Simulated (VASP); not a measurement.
# HfCdO3 (Pm-3m) in VASP: notebook

Runs on HfCdO3. Level: PBEsol. Tasks: single point.

Everything below comes from runs of VASP 6.6.1. Logs are shortened: lines on timing, memory, paths and dates and some standing lists are left out, and cuts for length are marked.

## 1. The cell of the first run

It takes space group Pm-3m (No. 221, cubic). The conventional cell has a = 4.034 Å, b = 4.034 Å, c = 4.034 Å, α = 90.00°, β = 90.00°, γ = 90.00°. Within 3.8 Å of Hf (site symmetry m-3m) lie 12 O at 2.85 Å and 8 Cd at 3.49 Å. Within 2.7 Å of Cd (site symmetry m-3m) lie 6 O at 2.02 Å. Within 2.7 Å of O (site symmetry 4/mmm) lie 2 Cd at 2.02 Å.

## 2. Single point, PBEsol

File INCAR:

```
PREC = Accurate ; ENCUT = 600
EDIFF = 1E-6 ; ISMEAR = -1
SIGMA = 0.01 ; LREAL = F
LASPH = T ; NELM = 120
ALGO = Normal ; ISIF = 2
LWAVE = F ; LCHARG = F
GGA = PS ; NBANDS = 28
GGA_COMPAT = F
```

File KPOINTS:

```
regular mesh
0
Gamma
  4 4 4
```

File POSCAR:

```
HfCdO3
1.0
    4.0338436477      0.0000000000      0.0000000000
    0.0000000000      4.0338436477      0.0000000000
    0.0000000000      0.0000000000      4.0338436477
Hf Cd O
1 1 3
Direct
    0.0000000000      0.0000000000      0.0000000000
    0.5000000000      0.5000000000      0.5000000000
    0.5000000000      0.5000000000      0.0000000000
    0.0000000000      0.5000000000      0.5000000000
    0.5000000000      0.0000000000      0.5000000000
```

Potentials or basis: VASP PAW PBE potentials, release 64 (Hf_pv, Cd, O).

Command:

```sh
cat potpaw_PBE.64/Hf_pv/POTCAR potpaw_PBE.64/Cd/POTCAR potpaw_PBE.64/O/POTCAR > POTCAR
mpirun -np 1 vasp_std > vasp.out
```

OUTCAR:

```text
PREC = Accurate
   ENCUT = 600
   EDIFF = 1E-6
   ISMEAR = -1
   LREAL = F
   LASPH = T
   NELM = 120
   ISIF = 2
   GGA = PS

 ion  position               nearest neighbor table
   1  0.000  0.000  0.000-   3 2.85   4 2.85   5 2.85   4 2.85   5 2.85   3 2.85   4 2.85   4 2.85
                             3 2.85   5 2.85   5 2.85   3 2.85   2 3.49   2 3.49   2 3.49   2 3.49
   2  0.500  0.500  0.500-   3 2.02   4 2.02   5 2.02   3 2.02   5 2.02   4 2.02   1 3.49   1 3.49
                             1 3.49   1 3.49   1 3.49   1 3.49   1 3.49   1 3.49
   3  0.500  0.500  0.000-   2 2.02   2 2.02   1 2.85   1 2.85   1 2.85   1 2.85
   4  0.000  0.500  0.500-   2 2.02   2 2.02   1 2.85   1 2.85   1 2.85   1 2.85
   5  0.500  0.000  0.500-   2 2.02   2 2.02   1 2.85   1 2.85   1 2.85   1 2.85

  LATTYP: Found a simple cubic cell.
 ALAT       =     4.0338436477

  Lattice vectors:

 A1 = (   4.0338436477,   0.0000000000,   0.0000000000)
 A2 = (   0.0000000000,   4.0338436477,   0.0000000000)
 A3 = (   0.0000000000,   0.0000000000,   4.0338436477)

Analysis of symmetry for initial positions (statically):
=====================================================================
 Subroutine PRICEL returns:
 Original cell was already a primitive cell.

 Routine SETGRP: Setting up the symmetry group for a
 simple cubic supercell.

 Subroutine GETGRP returns: Found 48 space group operations
 (whereof 48 operations were pure point group operations)
 out of a pool of 48 trial point group operations.

The static configuration has the point symmetry O_h .

Analysis of symmetry for dynamics (positions and initial velocities):
=====================================================================
 Subroutine PRICEL returns:
 Original cell was already a primitive cell.

 Routine SETGRP: Setting up the symmetry group for a
 simple cubic supercell.

 Subroutine GETGRP returns: Found 48 space group operations
 (whereof 48 operations were pure point group operations)
 out of a pool of 48 trial point group operations.

The dynamic configuration has the point symmetry O_h .

 Subroutine INISYM returns: Found 48 space group operations
 (whereof 48 operations are pure point group operations),
 and found     1 'primitive' translations

----------------------------------------------------------------------------------------

                                     Primitive cell

  volume of cell :      65.6383

  direct lattice vectors                    reciprocal lattice vectors
     4.033843648  0.000000000  0.000000000     0.247902519  0.000000000  0.000000000
     0.000000000  4.033843648  0.000000000     0.000000000  0.247902519  0.000000000
     0.000000000  0.000000000  4.033843648     0.000000000  0.000000000  0.247902519

  length of vectors
     4.033843648  4.033843648  4.033843648     0.247902519  0.247902519  0.247902519

  position of ions in fractional coordinates (direct lattice)
     0.000000000  0.000000000  0.000000000
     0.500000000  0.500000000  0.500000000
     0.500000000  0.500000000  0.000000000
     0.000000000  0.500000000  0.500000000
     0.500000000  0.000000000  0.500000000

  ion indices of the primitive-cell ions
   primitive index   ion index
                 1           1
                 2           2
                 3           3
                 4           4
                 5           5

----------------------------------------------------------------------------------------

 KPOINTS: regular mesh

Automatic generation of k-mesh.
 Grid dimensions read from file:
 generate k-points for:    4    4    4

 Generating k-lattice:

  Cartesian coordinates                     Fractional coordinates (reciprocal lattice)
     0.061975630  0.000000000  0.000000000     0.250000000  0.000000000  0.000000000
     0.000000000  0.061975630  0.000000000     0.000000000  0.250000000  0.000000000
     0.000000000  0.000000000  0.061975630     0.000000000  0.000000000  0.250000000

  Length of vectors
     0.061975630  0.061975630  0.061975630

  Shift w.r.t. Gamma in fractional coordinates (k-lattice)
     0.000000000  0.000000000  0.000000000

 Subroutine IBZKPT returns following result:
 ===========================================

 Found     10 irreducible k-points:

 Following reciprocal coordinates:
            Coordinates               Weight
  0.000000  0.000000  0.000000      1.000000
  0.250000  0.000000  0.000000      6.000000
  0.500000  0.000000  0.000000      3.000000
  0.250000  0.250000  0.000000     12.000000
  0.500000  0.250000  0.000000     12.000000
  0.500000  0.500000  0.000000      3.000000
  0.250000  0.250000  0.250000      8.000000
  0.500000  0.250000  0.250000     12.000000
  0.500000  0.500000  0.250000      6.000000
  0.500000  0.500000  0.500000      1.000000
   k-points           NKPTS =     10   k-points in BZ     NKDIM =     10   number of bands    NBANDS=     28
   number of dos      NEDOS =    301   number of ions     NIONS =      5
   total plane-waves  NPLWV =  32768
   dimension x,y,z NGX =    32 NGY =   32 NGZ =   32
   dimension x,y,z NGXF=    64 NGYF=   64 NGZF=   64
   ions per type =               1   1   3
   NGX,Y,Z   is equivalent  to a cutoff of  13.19, 13.19, 13.19 a.u.
   NGXF,Y,Z  is equivalent  to a cutoff of  26.38, 26.38, 26.38 a.u.
 SYSTEM =  unknown system
   PREC   = accura    normal or accurate (medium, high low for compatibility)
   ISTART =      0    job   : 0-new  1-cont  2-samecut
   ICHARG =      2    charge: 1-file 2-atom 10-const
   ISPIN  =      1    spin polarized calculation?
   LNONCOLLINEAR =      F non collinear calculations
   LSORBIT =      F    spin-orbit coupling
   LASPH  =      T    aspherical Exc in radial PAW
   ENCUT  =  600.0 eV  44.10 Ry    6.64 a.u.   8.06  8.06  8.06*2*pi/ulx,y,z
   NELM   =    120;   NELMIN=  2; NELMDL= -5     # of ELM steps
   EDIFF  = 0.1E-05   stopping-criterion for ELM
   LREAL  =      F    real-space projection
   EDIFFG = 0.1E-04   stopping-criterion for IOM
   NSW    =      0    number of steps for IOM
   IBRION =     -1    ionic relax: 0-MD 1-quasi-New 2-CG
   NFREE  =      0    steps in history (QN), initial steepest desc. (CG)
   ISIF   =      2    stress and relaxation
   ISYM   =      2    0-nonsym 1-usesym 2-fastsym
   POTIM  = 0.5000    time-step for ionic-motion
   TEBEG  =    0.0;   TEEND  =   0.0 temperature during run
   PSTRESS=    0.0 pullay stress
   NELECT =      40.0000    total number of electrons
   NUPDOWN=      -1.0000    fix difference up-down
   EMIN   =  10.00;   EMAX   =-10.00  energy-range for DOS
   EFERMI =   0.00;   METHOD = LEGACY
   ISMEAR =    -1;   SIGMA  =   0.01  broadening in eV -4-tet -1-fermi 0-gaus
   EFERMI_NEDOS =   21; number of points for ismear=-14 and -15
   IALGO  =     38    algorithm
   IMIX   =      4    mixing-type and parameters
     AMIX     =   0.40;   BMIX     =  1.00
     AMIX_MAG =   1.60;   BMIX_MAG =  1.00
  volume/ion in A,a.u.               =      13.13        88.59
  Fermi-wavevector in a.u.,A,eV,Ry     =   1.387956  2.622857 26.210569  1.926422
  Thomas-Fermi vector in A             =   2.512128
   LORBIT       =      0    0 simple, 1 ext, 2 COOP (PROOUT), +10 PAW based schemes
   GGA     = PS    functional components
   LHFCALC =     F    Hartree Fock is set to
   AEXX    =    0.0000 exact exchange contribution
   IVDW    =     0    specifies the selected vdW correction
   LEPSILON=     F    determine dielectric tensor
   LRPA    =     F    only Hartree local field effects (RPA)
 non-spin polarized calculation
  energy-cutoff  :      600.00
  volume of cell :       65.64
 maximum number of plane-waves:      2272
   NGX = 17   NGY = 17   NGZ = 17

 number of electron      40.0000011 magnetization

 Free energy of the ion-electron system (eV)
  ---------------------------------------------------
  ext. energy  EPLUGINS =         0.00000000
  ---------------------------------------------------
  free energy    TOTEN  =       -29.91186391 eV

  energy without entropy =      -29.90938926  energy(sigma->0) =      -29.91062659

 E-fermi :   4.4548     XC(G=0): -11.5334

 val. band max:        4.4352231622   @ k =   0.5000   0.2500   0.2500
 cond. band min:       4.4827088196   @ k =   0.2500   0.2500   0.0000
 fundamental gap:      0.0474856574
 Fermi energy:         4.4547705514

 k-point     1 :       0.0000    0.0000    0.0000
  band No.  band energies     occupation
      1     -29.6999      2.00000
      2     -29.6999      2.00000
      3     -29.6999      2.00000
      4     -15.1598      2.00000
      5     -13.9720      2.00000
      6     -13.9720      2.00000
[... 20 lines left out ...]
     27      10.7775      0.00000
     28      13.2444      0.00000

 k-point     2 :       0.2500    0.0000    0.0000
  band No.  band energies     occupation
      1     -29.7139      2.00000
      2     -29.6987      2.00000
      3     -29.6987      2.00000
      4     -14.9384      2.00000
      5     -13.9532      2.00000
      6     -13.9522      2.00000
[... 20 lines left out ...]
     27      11.3513      0.00000
     28      12.7160      0.00000

 k-point     3 :       0.5000    0.0000    0.0000
  band No.  band energies     occupation
      1     -29.7279      2.00000
      2     -29.6976      2.00000
      3     -29.6976      2.00000
      4     -14.6747      2.00000
      5     -13.9597      2.00000
      6     -13.9340      2.00000
[... 20 lines left out ...]
     27       8.5468      0.00000
     28      13.3555      0.00000

 k-point     4 :       0.2500    0.2500    0.0000
  band No.  band energies     occupation
      1     -29.7128      2.00000
      2     -29.7119      2.00000
      3     -29.6976      2.00000
      4     -14.7331      2.00000
      5     -13.9405      2.00000
      6     -13.9180      2.00000
[... 20 lines left out ...]
     27      11.3559      0.00000
     28      12.3119      0.00000

 k-point     5 :       0.5000    0.2500    0.0000
  band No.  band energies     occupation
      1     -29.7259      2.00000
      2     -29.7107      2.00000
      3     -29.6964      2.00000
      4     -14.5012      2.00000
      5     -13.9122      2.00000
      6     -13.9085      2.00000
[... 20 lines left out ...]
     27       9.5909      0.00000
     28      12.1905      0.00000

 k-point     6 :       0.5000    0.5000    0.0000
  band No.  band energies     occupation
      1     -29.7238      2.00000
      2     -29.7238      2.00000
      3     -29.6952      2.00000
      4     -14.3410      2.00000
      5     -13.8564      2.00000
      6     -13.8564      2.00000
[... 20 lines left out ...]
     27      10.4600      0.00000
     28      10.4600      0.00000

 k-point     7 :       0.2500    0.2500    0.2500
  band No.  band energies     occupation
      1     -29.7116      2.00000
      2     -29.7104      2.00000
      3     -29.7104      2.00000
      4     -14.5289      2.00000
      5     -13.9116      2.00000
      6     -13.9116      2.00000
[... 20 lines left out ...]
     27      10.7359      0.00000
     28      12.6154      0.00000

 k-point     8 :       0.5000    0.2500    0.2500
  band No.  band energies     occupation
      1     -29.7239      2.00000
      2     -29.7095      2.00000
      3     -29.7089      2.00000
      4     -14.3026      2.00000
      5     -13.9052      2.00000
      6     -13.8855      2.00000
[... 20 lines left out ...]
     27      10.5293      0.00000
     28      11.5677      0.00000

 k-point     9 :       0.5000    0.5000    0.2500
  band No.  band energies     occupation
      1     -29.7220      2.00000
      2     -29.7220      2.00000
      3     -29.7077      2.00000
      4     -14.1172      2.00000
      5     -13.8625      2.00000
      6     -13.8625      2.00000
[... 20 lines left out ...]
     27      11.4373      0.00000
     28      11.4373      0.00000

 k-point    10 :       0.5000    0.5000    0.5000
  band No.  band energies     occupation
      1     -29.7202      2.00000
      2     -29.7202      2.00000
      3     -29.7202      2.00000
      4     -13.8688      2.00000
      5     -13.8688      2.00000
      6     -13.8688      2.00000
[... 20 lines left out ...]
     27      12.4844      0.00000
     28      12.4844      0.00000

------------------------ aborting loop because EDIFF is reached ----------------------------------------

  FORCE on cell =-STRESS in cart. coord.  units (eV):
  Direction    XX          YY          ZZ          XY          YZ          ZX
  --------------------------------------------------------------------------------------
  -------------------------------------------------------------------------------------
  Total        1.4352448      1.4352448      1.4352448     -0.0000000      0.0000000     -0.0000000
  in kB       35.0331668     35.0331668     35.0331668     -0.0000000      0.0000000     -0.0000000
  external PRESSURE =      35.0331668 kB  Pullay stress =       0.0000000 kB

 VOLUME and BASIS-vectors are now :
 -----------------------------------------------------------------------------
  energy-cutoff  :      600.00
  volume of cell :       65.64
      direct lattice vectors                 reciprocal lattice vectors
     4.033843648  0.000000000  0.000000000     0.247902519  0.000000000  0.000000000
     0.000000000  4.033843648  0.000000000     0.000000000  0.247902519  0.000000000
     0.000000000  0.000000000  4.033843648     0.000000000  0.000000000  0.247902519

 POSITION                                       TOTAL-FORCE (eV/Angst)
 -----------------------------------------------------------------------------------
      0.00000      0.00000      0.00000         0.000000      0.000000      0.000000
      2.01692      2.01692      2.01692         0.000000      0.000000      0.000000
      2.01692      2.01692      0.00000         0.000000      0.000000      0.000000
      0.00000      2.01692      2.01692         0.000000      0.000000      0.000000
      2.01692      0.00000      2.01692         0.000000      0.000000      0.000000
 -----------------------------------------------------------------------------------
    total drift:                                0.000000     -0.000000     -0.000000

  FREE ENERGIE OF THE ION-ELECTRON SYSTEM (eV)
  ---------------------------------------------------
  free  energy   TOTEN  =       -29.9118639149 eV

  energy  without entropy=      -29.9093892622  energy(sigma->0) =      -29.91062659
```

Wall time 47 s (1 thread of Intel Xeon 8259CL, shared host); peak memory 0.19 GiB.

Results:

| Property | Result |
| --- | --- |
| Free energy | -29.9119 eV |
| Pressure | 3.5 GPa |
| Band gap on the k mesh | zero (bands 20 and 21 overlap by 1.60 eV) |

Caveat: the k points lie up to 0.39 Å⁻¹ apart, too coarse for converged energies and pressures of a metal; the PAW data sets were made with another functional, which shifts forces and pressure a little; spin-orbit coupling is left out, which moves the levels of the heavy elements.

(Part 1 of 2 ends here.)

The gap in the log of VASP goes by the Fermi energy; the results here count the filled bands.